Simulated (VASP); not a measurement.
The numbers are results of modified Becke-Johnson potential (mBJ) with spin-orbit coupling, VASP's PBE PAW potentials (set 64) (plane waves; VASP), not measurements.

VASP ran on this input.

**KPOINTS**
```
Automatic mesh
0
Gamma
6 6 4
0 0 0
```

**KPOINTS_OPT**
```
k-points along high-symmetry lines
15
Line-mode
Reciprocal
  0.000000   0.000000   0.000000 ! GAMMA
  0.500000   0.500000   0.000000 ! S

  0.000000   0.000000   0.000000 ! GAMMA
  0.000000   0.000000   0.500000 ! Z

  0.000000   0.000000   0.000000 ! GAMMA
  0.500000   0.000000   0.000000 ! X

  0.000000   0.000000   0.000000 ! GAMMA
  0.000000   0.500000   0.000000 ! Y

  0.000000   0.000000   0.000000 ! GAMMA
  0.500000   0.000000   0.500000 ! U

  0.000000   0.000000   0.000000 ! GAMMA
  0.000000   0.500000   0.500000 ! T

  0.500000   0.500000   0.000000 ! S
  0.500000   0.500000   0.500000 ! R

  0.000000   0.000000   0.500000 ! Z
  0.500000   0.500000   0.500000 ! R
```

### POSCAR
```
ZnSe
1
    4.0273312464     0.0000000000     0.0000000000
    0.0000000000     4.0273312464     0.0000000000
    0.0000000000     0.0000000000     5.5782687971
Zn Se
2 2
Direct
  0.0000000000   0.0000000000   0.0000000000
  0.5000000000   0.5000000000   0.5000000000
  0.5000000000   0.0000000000   0.2500000000
  0.0000000000   0.5000000000   0.7500000000
```

INCAR:
```
SYSTEM = ZnSe
PREC = Accurate
ENCUT = 400
EDIFF = 1E-6
NELM = 200
ALGO = Normal
LREAL = .FALSE.
LASPH = .TRUE.
ISMEAR = 0
SIGMA = 0.05
METAGGA = MBJ
LMIXTAU = .TRUE.
LMAXMIX = 4
LWAVE = .FALSE.
LCHARG = .FALSE.
LORBIT = 11
ISIF = 0
LSORBIT = .TRUE.
MAGMOM = 0 0 0 0 0 0 0 0 0 0 0 0
GGA_COMPAT = .FALSE.
```

POTCAR, in this order: Zn Se (PBE.64 set). Program: vasp_ncl.

The resulting files:

File OSZICAR:
```
       N       E                     dE             d eps       ncg     rms          rms(c)
DAV:   1     0.702079574073E+03    0.70208E+03   -0.13943E+04  3168   0.154E+03
DAV:   2     0.472103270793E+03   -0.22998E+03   -0.22329E+03  3216   0.361E+02
DAV:   3     0.443716393483E+03   -0.28387E+02   -0.28083E+02  3512   0.133E+02
DAV:   4     0.442694645831E+03   -0.10217E+01   -0.10189E+01  3720   0.245E+01
DAV:   5     0.442684868287E+03   -0.97775E-02   -0.97718E-02  3556   0.249E+00    0.137E+01
DAV:   6     0.442909735726E+03    0.22487E+00   -0.45621E+01  3928   0.135E+02    0.168E+01
DAV:   7     0.444273221012E+03    0.13635E+01   -0.75212E+00  3332   0.263E+01    0.128E+01
DAV:   8     0.445104070187E+03    0.83085E+00   -0.19087E+01  3168   0.343E+01    0.426E+00
DAV:   9     0.441178385549E+03   -0.39257E+01   -0.67334E+01  3264   0.698E+01    0.103E+01
DAV:  10     0.442676692034E+03    0.14983E+01   -0.48882E+00  3280   0.279E+01    0.931E+00
DAV:  11     0.442720453672E+03    0.43762E-01   -0.37385E-02  3608   0.162E+00    0.918E+00
DAV:  12     0.442276361240E+03   -0.44409E+00   -0.86007E-02  3384   0.443E+00    0.108E+01
DAV:  13     0.439742990239E+03   -0.25334E+01   -0.95709E-01  3720   0.143E+01    0.203E+01
DAV:  14     0.445543287510E+03    0.58003E+01   -0.58666E+00  3184   0.152E+01    0.980E+00
DAV:  15     0.446846115510E+03    0.13028E+01   -0.31971E+00  3768   0.126E+01    0.472E+00
DAV:  16     0.446909852863E+03    0.63737E-01   -0.21492E-01  3328   0.562E+00    0.376E+00
DAV:  17     0.446972117235E+03    0.62264E-01   -0.17499E-02  3308   0.945E-01    0.302E+00
DAV:  18     0.447400721989E+03    0.42860E+00   -0.10547E-01  3196   0.179E+00    0.228E+00
DAV:  19     0.447658338408E+03    0.25762E+00   -0.63270E-02  3456   0.239E+00    0.835E-01
DAV:  20     0.447729135804E+03    0.70797E-01   -0.75232E-03  3276   0.880E-01    0.472E-01
DAV:  21     0.447943211559E+03    0.21408E+00   -0.80757E-03  3248   0.812E-01    0.210E-01
DAV:  22     0.448179222479E+03    0.23601E+00   -0.11987E-02  3264   0.966E-01    0.598E-01
DAV:  23     0.448172816830E+03   -0.64056E-02   -0.96552E-03  3232   0.970E-01    0.274E-01
DAV:  24     0.448171744102E+03   -0.10727E-02   -0.79315E-04  3588   0.278E-01    0.250E-01
DAV:  25     0.448093075052E+03   -0.78669E-01   -0.24844E-03  3236   0.369E-01    0.252E-01
DAV:  26     0.448127359567E+03    0.34285E-01   -0.11119E-03  3184   0.283E-01    0.175E-01
DAV:  27     0.448154305818E+03    0.26946E-01   -0.31748E-04  3216   0.151E-01    0.132E-01
DAV:  28     0.448150125817E+03   -0.41800E-02   -0.28535E-04  3804   0.219E-01    0.237E-01
DAV:  29     0.448153289435E+03    0.31636E-02   -0.49782E-05  3256   0.504E-02    0.244E-01
DAV:  30     0.448164624631E+03    0.11335E-01   -0.17160E-05  3396   0.792E-02    0.134E-01
DAV:  31     0.448168266176E+03    0.36415E-02   -0.49416E-05  3176   0.461E-02    0.738E-02
DAV:  32     0.448172273243E+03    0.40071E-02   -0.11686E-05  3324   0.292E-02    0.476E-02
DAV:  33     0.448174707027E+03    0.24338E-02   -0.65332E-06  3352   0.251E-02    0.282E-02
DAV:  34     0.448173308587E+03   -0.13984E-02   -0.23622E-06  2612   0.188E-02    0.191E-02
DAV:  35     0.448173937203E+03    0.62862E-03   -0.27670E-06  3216   0.187E-02    0.111E-02
DAV:  36     0.448173460020E+03   -0.47718E-03   -0.14111E-06  2332   0.806E-03    0.824E-03
DAV:  37     0.448173596071E+03    0.13605E-03   -0.17426E-07  1608   0.448E-03    0.706E-03
DAV:  38     0.448173866907E+03    0.27084E-03   -0.64449E-08  1600   0.281E-03    0.485E-03
DAV:  39     0.448174137587E+03    0.27068E-03   -0.77134E-08  1584   0.294E-03    0.286E-03
DAV:  40     0.448174252765E+03    0.11518E-03   -0.54297E-08  1584   0.169E-03    0.300E-03
DAV:  41     0.448174554695E+03    0.30193E-03   -0.28677E-08  1584   0.153E-03    0.155E-03
DAV:  42     0.448174717636E+03    0.16294E-03   -0.10110E-08  1584   0.109E-03    0.967E-04
DAV:  43     0.448174781083E+03    0.63447E-04   -0.20961E-08  1584   0.890E-04    0.662E-04
DAV:  44     0.448174872418E+03    0.91335E-04   -0.42760E-09  1584   0.697E-04    0.146E-04
DAV:  45     0.448174917363E+03    0.44945E-04   -0.36213E-09  1584   0.509E-04    0.232E-04
DAV:  46     0.448174918621E+03    0.12579E-05   -0.16008E-09  1584   0.396E-04    0.208E-04
DAV:  47     0.448174912941E+03   -0.56797E-05   -0.47517E-10  1584   0.158E-04    0.140E-04
DAV:  48     0.448174901517E+03   -0.11424E-04   -0.11652E-10  1584   0.194E-04    0.432E-05
DAV:  49     0.448174899316E+03   -0.22004E-05   -0.47105E-11  1584   0.101E-04    0.137E-05
DAV:  50     0.448174904708E+03    0.53913E-05   -0.70573E-11  1584   0.850E-05    0.429E-05
DAV:  51     0.448174900302E+03   -0.44055E-05   -0.25763E-11  1584   0.631E-05    0.202E-05
DAV:  52     0.448174898302E+03   -0.20000E-05   -0.21239E-12  1584   0.209E-05    0.210E-05
DAV:  53     0.448174896296E+03   -0.20059E-05    0.23591E-12  1584   0.180E-05    0.847E-06
DAV:  54     0.448174895062E+03   -0.12349E-05    0.29882E-12  1584   0.658E-06    0.396E-06
DAV:  55     0.448174895075E+03    0.13956E-07    0.42426E-12  1584   0.366E-06
   1 F= 0.44817490E+03 E0= 0.44817490E+03  d E =-.617361E-15  mag=    -0.0000    -0.0000     0.0000
       N       E                     dE             ncg
       N       E                     dE             ncg
       N       E                     dE             ncg
       N       E                     dE             ncg
```

OUTCAR:
```
------------------------ aborting loop because EDIFF is reached ----------------------------------------
  volume of cell :       90.48
      direct lattice vectors                 reciprocal lattice vectors
     4.027331246  0.000000000  0.000000000     0.248303390  0.000000000  0.000000000
     0.000000000  4.027331246  0.000000000     0.000000000  0.248303390  0.000000000
     0.000000000  0.000000000  5.578268797     0.000000000  0.000000000  0.179267087
  FREE ENERGIE OF THE ION-ELECTRON SYSTEM (eV)
  ---------------------------------------------------
  free  energy   TOTEN  =       448.1748950755 eV

  energy  without entropy=      448.1748950755  energy(sigma->0) =      448.17489508

     CMBJ =    1.0000

     CMBJA=   -0.0120

     CMBJB=    1.0230

     CMBJE=    0.5000

    CMBJ =    1.2777

 total charge

# of ion       s       p       d       tot
------------------------------------------
    1        0.431   0.396   9.806  10.634
    2        0.431   0.396   9.806  10.634
    3        1.558   2.709   0.030   4.297
    4        1.558   2.709   0.030   4.297
--------------------------------------------------
tot          3.979   6.209  19.673  29.861

 magnetization (x)

# of ion       s       p       d       tot
------------------------------------------
    1        0.000   0.000   0.000   0.000
    2        0.000   0.000   0.000   0.000
    3        0.000  -0.000   0.000  -0.000
    4        0.000   0.000   0.000   0.000
--------------------------------------------------
tot          0.000   0.000   0.000   0.000

 magnetization (y)

# of ion       s       p       d       tot
------------------------------------------
    1        0.000  -0.000   0.000  -0.000
    2        0.000   0.000   0.000   0.000
    3        0.000   0.000   0.000   0.000
    4        0.000   0.000   0.000   0.000
--------------------------------------------------
tot          0.000  -0.000   0.000  -0.000

 magnetization (z)

# of ion       s       p       d       tot
------------------------------------------
    1       -0.000  -0.000   0.000  -0.000
    2       -0.000  -0.000   0.000  -0.000
    3       -0.000   0.000   0.000   0.000
    4       -0.000   0.000  -0.000   0.000
--------------------------------------------------
tot         -0.000  -0.000   0.000  -0.000

 Ion:    1  E_soc:     -0.0075734

 Ion:    2  E_soc:     -0.0075734

 Ion:    3  E_soc:     -0.0323535

 Ion:    4  E_soc:     -0.0323535
```
(Selected blocks of OUTCAR.)

**OUTCAR**
```
 val. band max:        2.0532594813   @ k =   0.0000   0.0000   0.0000

 cond. band min:       4.7167605391   @ k =   0.0000   0.0000   0.0000


 Fermi energy:         2.3105685274

 k-point     1 :       0.0000    0.0000    0.0000
  band No.  band energies     occupation
      1     -11.1078      1.00000
      2     -11.1078      1.00000
      3     -10.1057      1.00000
      4     -10.1057      1.00000
      5      -4.4295      1.00000
      6      -4.4295      1.00000
      7      -4.4250      1.00000
      8      -4.4250      1.00000
      9      -4.3185      1.00000
     10      -4.3185      1.00000
     11      -4.2136      1.00000
     12      -4.2136      1.00000
     13      -4.1009      1.00000
     14      -4.1009      1.00000
     15      -4.0270      1.00000
     16      -4.0270      1.00000
     17      -3.8239      1.00000
     18      -3.8239      1.00000
     19      -3.8224      1.00000
     20      -3.8224      1.00000
     21      -3.8152      1.00000
     22      -3.8152      1.00000
     23      -3.6079      1.00000
     24      -3.6079      1.00000
     25      -2.2622      1.00000
     26      -2.2622      1.00000
     27      -0.2465      1.00000
     28      -0.2465      1.00000
     29      -0.0779      1.00000
     30      -0.0779      1.00000
     31       1.6781      1.00000
     32       1.6781      1.00000
     33       2.0028      1.00000
     34       2.0028      1.00000
     35       2.0533      1.00000
     36       2.0533      1.00000
     37       4.7168      0.00000
     38       4.7168      0.00000
     39       5.7807      0.00000
     40       5.7807      0.00000
     41       6.1999      0.00000
     42       6.1999      0.00000
     43       8.4908      0.00000
     44       8.4908      0.00000

 k-point     2 :       0.1667    0.0000    0.0000
  band No.  band energies     occupation
      1     -10.9971      1.00000
      2     -10.9970      1.00000
      3     -10.1135      1.00000
      4     -10.1122      1.00000
...
```

mBJ is a potential without an energy functional, so only the levels count.

The compound is ZnSe in the zinc blende structure. This cell is a film held at an in-plane strain of +1 % and +1 %.
